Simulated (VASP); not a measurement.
A 71-atom supercell of GaN (wurtzite) holds N vacancy in charge state +2. It is relaxed twice, with the total moment held at 1 and at 3 μB. Computed with PBE GGA, VASP's PBE PAW potentials (set 64) (plane waves; VASP). Run with PREC = Normal, LREAL = Auto, ISYM = 0, NELECT = 281.0, EDIFF = 1E-5, 400 eV cut-off, 1×1×1 Γ-centred mesh, Gaussian smearing of 0.050 eV, potentials Ga N.

The cell is charged, with a uniform compensating background. The supercell is sampled at Γ alone, which is coarse: total energies, pressure and levels can be off, energies of defects by several tenths of an eV.

Problem. Which spin state lies lower, and by how much?

Solution. The state with 1 μB lies lower, by 1.99 eV.

The cell is a supercell with a defect, built from GaN (wurtzite).
